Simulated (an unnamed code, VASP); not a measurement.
**Cross-check of Ni (100) between VASP and the unnamed code**

One calculation is typed for both programs; each brings its own data sets. How far apart do they land? The cell is taken from a series of runs on this material, whose earlier steps may have relaxed, scaled, displaced or heated it; both programs get it as it stands.

Method: plane waves, with VASP 6.6.1 beside it; PBE, in the unnamed code.

## (1) The starting structure

The cell holds 6 atoms: 6 Ni. Its edges and angles: a = 2.489 Å, b = 2.489 Å, c = 22.800 Å, α = 90.0°, β = 90.0°, γ = 90.0°. Vacuum lies along c.

As a file:

```cif
data_structure
_symmetry_space_group_name_H-M 'P 1'
_symmetry_Int_Tables_number 1
_cell_length_a 2.4890
_cell_length_b 2.4890
_cell_length_c 22.8000
_cell_angle_alpha 90.000
_cell_angle_beta 90.000
_cell_angle_gamma 90.000
_cell_volume 141.25
loop_
_atom_site_label
_atom_site_type_symbol
_atom_site_fract_x
_atom_site_fract_y
_atom_site_fract_z
_atom_site_occupancy
Ni1 Ni 0.50000 0.50000 0.30702 1
Ni2 Ni 0.00000 0.00000 0.38421 1
Ni3 Ni 0.50000 0.50000 0.46140 1
Ni4 Ni 0.00000 0.00000 0.53892 1
Ni5 Ni 0.50000 0.50000 0.61703 1
Ni6 Ni 0.00000 0.00000 0.69205 1
```

## (2) the unnamed code: single point, PBE

The unnamed code runs on its default PAW (the set named soft_2) files.

With cell and atoms fixed, the geometry can't cause a difference; cores, projectors, grids and the points listed under the comparison can.

input.yaml reads:

```yaml
crystal:
  lattice:
    - [2.4890158698, 0.0, 0.0]
    - [0.0, 2.4890158698, 0.0]
    - [0.0, 0.0, 22.8]
  atoms:
    - { symbol: Ni, position: [0.5000008297, 0.5000008297, 0.3070175439], spin: 0.7 }
    - { symbol: Ni, position: [0.0, 0.0, 0.3842105263], spin: 0.7 }
    - { symbol: Ni, position: [0.5000008297, 0.5000008297, 0.4614035088], spin: 0.7 }
    - { symbol: Ni, position: [0.0, 0.0, 0.538919551], spin: 0.7 }
    - { symbol: Ni, position: [0.5000008297, 0.5000008297, 0.6170342444], spin: 0.7 }
    - { symbol: Ni, position: [0.0, 0.0, 0.692052924], spin: 0.7 }
magnetization:
  spin_polarized: true
kpoints:
  mp_grid: { grid: [13, 13, 1] }
hamiltonian:
  xc: pbe
scf:
  occupations: { method: fermi_dirac, width: 0.1 }
efield:
  axis: 3
  dipole_correction: true
  ramp_width: 0.05
output:
  forces: true
  band_densities: [{ e_range: [-1.5, 0] }, { e_range: [0, 2.0] }]
  write_potential: true
  write_density: true
  volumetric_format: npy
```

Run with:

```
$ dft run input.yaml --threads 4 --pin off --max-ram 8192MiB --backend cpu --events-out ev --progress --plain --runs-dir out
```

Numbers of over 12 decimals in the logs are rounded to 6 here.

Output:

```text
Warning: the atoms were moved onto the symmetric positions of the space group found under crystal.symmetry.tolerance 1.0e-5 (fractional; no operation is sought that the atoms, as they stand in a round, miss by more than twice it, and no atom is moved by as much as it), and the run uses the moved positions. Before a round's move an operation carried an atom to 2.92e-6 Å from where it should land, the largest such dist [...]
Engine: dft, x86_64-unknown-linux-gnu
Pseudopotentials: kind: paw
Pseudopotential: Ni, paw, valence charge 18, recommended cutoff 420 eV (normal), Ni.paw
Functional definition: PBE
  parameter kappa = 0.804
  parameter beta = 0.066725
  exchange = pbe_x(kappa = kappa, mu = beta*pi^2/3)
  correlation = pbe_c(beta = beta)
Crystal: 6 atoms, lattice volume = 141.251 Å³
Basis set: ecut = 420 eV, 2733 PW (Γ), exchange–correlation on 36×36×320 points (8 copies of the dense FFT grid, shifted against one another)
Bands: 68, of which v1, the nominal top of the filled ones, is band 54 counted from 1 (53 counted from 0)
Symmetry: 8 space group operations
k-points: 28 of 169
Non-local potential: Ni, projectors of the file, l = 0: 3, l = 1: 2, l = 2: 3, l = 3: 1
PAW form: soft (Blöchl's): semilocal exchange-correlation on the pseudo side does not see the compensation charge
PAW one-centre angular grid: Ni, 590 points (default); XC on 64 Gauss nodes
Initial density: superposition of atomic densities (neutral atoms: chi_scale 0, normalization atom)
Starting moments: Σ|m| = 4.2 μB on 6 of 6 sites
Initial wavefunctions: pseudopotential atomic-orbital guess
Functional: x = pbe(κ = 0.804, μ = 0.219515), c = pbe(β = 0.066725)
SCF iter   1: F=—  HF=-35031.327505 eV  |F-HF|=—  |Δ(HF+E_count)|=         —  Δρ=4.30e-2 (↑2.45e-2 ↓4.30e-2)  dr2=6.09e0  dr2_m=1.11e0  M=5.013 μB ∫|m|=5.255 μB  β_m=1.00  ethr=3.10e-3  p=-0.000 e·Å  D=-3.81e-6 V/Å  ΔV_dip=0.00 eV  dr2_dipole=1.05e-4  V_vac-E_F(+/−)=7.17/7.17 eV  ⟨swp⟩=8.7  Hψ=17318  notcnv=0  defer=83
Mixer restart at iter 1: flushing history
efield: sawtooth ramp at fractional position 0.9745 (placed from the atoms, in the widest stretch of the axis that holds none; the zero of the levels goes with the place), width 0.0500; the density the first Hamiltonian is built on has a dipole p = -0.000 e·Å; the dipole correction subtracts the counter field D = -3.81e-6 V/Å, which shifts the + side's vacuum level by +0.00 eV against the − side's; the planar-averaged density in the ramp window peaks in size at 2.7e-5 e/Å³
preconditioner: auto → LDOS  [metal: Δε(μ)=0.005 eV  Ē_g=7.589 eV  σ=0.100 eV  W_gap=0.01  n_scr=38 (ndim 8)  ℏωp=24.2 eV  f_vac=0.482  D(μ)=11.21/eV (n_scr^D=146)]
spin=Collinear: LDOS preconditioning applied to the charge; magnetization (m = ρ↑ − ρ↓) channel mixes plain (no charge-response kernel on spin).
SCF iter   2: F=—  HF=-35031.711183 eV  |F-HF|=—  |Δ(HF+E_count)|=   3.84e-1  Δρ=1.39e-2 (↑1.28e-2 ↓1.39e-2)  dr2=9.47e-1  dr2_m=1.73e-2  M=4.731 μB ∫|m|=5.179 μB  β_m=0.30  ethr=3.10e-3  p=-0.000 e·Å  D=-2.58e-4 V/Å  ΔV_dip=0.01 eV  dr2_dipole=1.24e-4  V_vac-E_F(+/−)=6.23/6.23 eV  ⟨swp⟩=2.5  Hψ=6440  notcnv=0  defer=197
density mixer auto → msr1: a metal under ldos (density of states about μ 3.71 of a free-electron gas's, 38 screened modes)
SCF iter   3: F=—  HF=-35033.792667 eV  |F-HF|=—  |Δ(HF+E_count)|=    2.08e0  Δρ=1.06e-2 (↑6.20e-3 ↓1.06e-2)  dr2=2.44e-1  dr2_m=3.46e-2  M=4.584 μB ∫|m|=5.061 μB  β_m=0.49  ethr=8.77e-4  p=-0.000 e·Å  D=-5.06e-5 V/Å  ΔV_dip=0.00 eV  dr2_dipole=8.75e-4  V_vac-E_F(+/−)=5.81/5.81 eV  ⟨swp⟩=2.6  Hψ=5955  notcnv=0  defer=194
SCF iter   4: F=—  HF=-35036.068846 eV  |F-HF|=—  |Δ(HF+E_count)|=    2.28e0  Δρ=1.22e-2 (↑4.84e-3 ↓1.22e-2)  dr2=2.11e-1  dr2_m=4.00e-2  M=4.241 μB ∫|m|=4.766 μB  β_m=0.67  ethr=2.26e-4  p=0.000 e·Å  D=1.29e-4 V/Å  ΔV_dip=-0.00 eV  dr2_dipole=8.49e-4  V_vac-E_F(+/−)=5.29/5.29 eV  ⟨swp⟩=3.1  Hψ=7431  notcnv=0  defer=186
[...]
SCF iter  13: F=—  HF=-35036.750296 eV  |F-HF|=—  |Δ(HF+E_count)|=   4.66e-7  Δρ=1.11e-5 (↑2.96e-6 ↓1.11e-5)  dr2=7.84e-8  dr2_m=4.80e-8  M=4.023 μB ∫|m|=4.564 μB  β_m=0.72  ethr=6.38e-10  p=0.000 e·Å  D=1.20e-4 V/Å  ΔV_dip=-0.00 eV  dr2_dipole=2.27e-9  V_vac-E_F(+/−)=4.91/4.91 eV  ⟨swp⟩=2.2  Hψ=5923  notcnv=0  defer=223
SCF iter  14: F=—  HF=-35036.750296 eV  |F-HF|=—  |Δ(HF+E_count)|=   1.44e-7  Δρ=8.67e-6 (↑4.92e-6 ↓8.67e-6)  dr2=1.47e-7  dr2_m=9.37e-9  M=4.023 μB ∫|m|=4.564 μB  β_m=0.74  ethr=7.26e-11  p=0.000 e·Å  D=1.18e-4 V/Å  ΔV_dip=-0.00 eV  dr2_dipole=1.16e-9  V_vac-E_F(+/−)=4.91/4.91 eV  ⟨swp⟩=2.6  Hψ=7330  notcnv=0  defer=223
SCF iter  15: F=—  HF=-35036.750297 eV  |F-HF|=—  |Δ(HF+E_count)|=   3.79e-8  Δρ=3.45e-6 (↑2.46e-6 ↓3.45e-6)  dr2=3.10e-8  dr2_m=1.19e-9  M=4.023 μB ∫|m|=4.564 μB  β_m=0.62  ethr=7.26e-11  p=0.000 e·Å  D=1.22e-4 V/Å  ΔV_dip=-0.00 eV  dr2_dipole=1.01e-9  V_vac-E_F(+/−)=4.91/4.91 eV  ⟨swp⟩=2.1  Hψ=6737  notcnv=0  defer=223
SCF iter  16: F=-35036.750296 eV  HF=-35036.750297 eV  |F-HF|=6.22e-8  |Δ(HF+E_count)|=  9.90e-10  Δρ=4.50e-6 (↑1.24e-6 ↓4.50e-6)  dr2=6.43e-8  dr2_m=4.00e-9  M=4.023 μB ∫|m|=4.564 μB  ethr=2.87e-11  p=0.000 e·Å  D=1.20e-4 V/Å  ΔV_dip=-0.00 eV  dr2_dipole=2.13e-9  V_vac-E_F(+/−)=4.91/4.91 eV  ⟨swp⟩=16.6  Hψ=32114  notcnv=0
SCF 1 converged in 16 iterations: F = -35036.750296 eV  dr2 = 6.43e-8
  greatest PAW one-centre occupation: 1.001 electrons in one spin orbital (limit 2), on the Ni atom at site 0 (counted from 0), in its partial waves of l = 1
WARN: The output density's exchange-correlation potential varies sharply where the density is thin. Do not read a vacuum level from v_tot or v_xc, or from such a field of the output density. On a cell that repeats whose density bears no net charge and no dipole along the vacuum's axis use v_es (v_loc + v_h of the components); under efield.dipole_correction with no amplitude use v_es + v_field, which holds any externa [...]
NSCF: frozen V_eff on 1 k-points
efield: sawtooth ramp at fractional position 0.9745 (kept from the solve that this one continues, or follows in the run), width 0.0500; the density the first Hamiltonian is built on has a dipole p = 0.000 e·Å; the dipole correction subtracts the counter field D = 1.20e-4 V/Å, which shifts the + side's vacuum level by -0.00 eV against the − side's; the planar-averaged density in the ramp window peaks in size at 4.1e-5 e/Å³
SCF converged after 16 iterations
Magnetization: 4.0226 μB (56.0113 up, 51.9887 down)
Absolute magnetization: 4.5684 μB (∫|ρ↑−ρ↓|, with the PAW one-centre terms)
Spin contamination: 0.0529 ħ² per cell (⟨S²⟩ above its minimum at these occupations)
Per-site moments (μB) at R_I (Å): [(0.767290, 1.026719), (0.688731, 1.026719), (0.673708, 1.026719), (0.671329, 1.026719), (0.690772, 1.012362), (0.764691, 1.012362)]
Free energy (F): -35036.750296 eV
Harris-Foulkes:  -35036.750297 eV  (|F-HF|=6.22e-8)
Internal energy: -35036.417259 eV  (E = F + TS)
E sigma→0 (E₀):  -35036.583778 eV
Entropy (-TS):   -0.333038 eV (-55.506 meV/atom)
Fermi energy:    5.830038 eV
Dipole field:    D = 0.000046 V/Å  (p = 0.000036 e·Å, saw-weighted, corrected)
Work function:   Φ+ = 4.9066 eV   Φ− = 4.9077 eV
Levels:          The Fermi level and band energies are counted from a zero that moves with the ramp; work functions are not
--- Per-component energies (eV) ---
  E_band       = -3023.881515
  E_kinetic    = 1689.671862
  E_local      = -210571.272926  (includes V_loc(G=0)·N_el)
  E_nonlocal   = 3822.042480
  E_hartree    = 102924.806598
  E_xc         = -504.753742
  E_vxc        = -650.517176  (∫ρ·V_xc dr)
  E_paw        = -9784.967718  (= ΣΔE_a)
  E_vpaw       = -3163.379836  (= ΣTr[D̂ρ^β])
  E_aug_tail   = 0.003132  (compensation charges beyond the density's cutoff)
  E_efield     = 0.000000  (sawtooth field / dipole correction)
  E_vefield    = -0.000065  (∫n·V_field dr)
  E_ewald      = 77388.053056
  E_smearing   = -0.333038  (= −TS)
  E_closure    = 0.000000  (closes the sum)
  Σ components = -35036.750296   (vs F -35036.750296, Δ=0.00e0)
--- Forces (eV/Å), atoms counted from 1 ---
  atom   1  Ni    -0.00000000     0.00000000     0.31991827
  atom   2  Ni     0.00000000     0.00000000    -0.35818069
  atom   3  Ni     0.00000000     0.00000000     0.06651155
  atom   4  Ni     0.00000000     0.00000000     0.01623264
  atom   5  Ni    -0.00000000     0.00000000     0.03569522
  atom   6  Ni    -0.00000000     0.00000000    -0.08015730
  max |Σ_I F_I| component: 1.97e-5 eV/Å
--- Band table (eV; the first three rows and the last of 56) ---
  k-point 0 ↑: bands = [... 50 lower, 4.8908, 5.0300, 5.0891, 5.0920, 5.0920, 5.2080, 5.2623, 5.3024, ... 10 higher]
  k-point 1 ↑: bands = [... 50 lower, 4.8934, 4.9382, 4.9606, 4.9958, 5.1590, 5.1610, 5.2446, 5.3143, ... 10 higher]
  k-point 2 ↑: bands = [... 50 lower, 4.6020, 4.8627, 4.9090, 4.9864, 5.0725, 5.1468, 5.2728, 5.2954, ... 10 higher]
  k-point 27 ↓: bands = [... 50 lower, 6.1878, 6.2134, 6.4123, 6.4462, 8.4709, 9.1036, 9.9207, 10.5587, ... 10 higher]
--- Band densities, each state counted as filled ---
  window                                       electrons  max residual (eV)  cut levels
  e_range: [-1.5, 0]               11.307692 + 12.301775             1.1e-8           0
  e_range: [0, 2]                    1.810651 + 5.704142             4.6e-4           0
```

Run time: 21 s. Hardware: 4 threads of Intel Xeon Platinum 8488C (Sapphire Rapids), shared host; peak memory 0.81 GiB.

(Continued in part 2 of 2.)

[Lines on the potential files, build, host, timing and source positions are cut from VASP's logs without a mark.]

[Logs are printed without paths, hosts, clocks, repeated set-up lines and the standing remarks that a program may print on its own settings, such as how far it seeks lower states.]

[Hosts, paths, dates, database ids (printed as entryN), source tags and the programs' standing remarks are cut or masked in the printed files.]

[VASP runs that did not converge can be left out without a line of their own.]
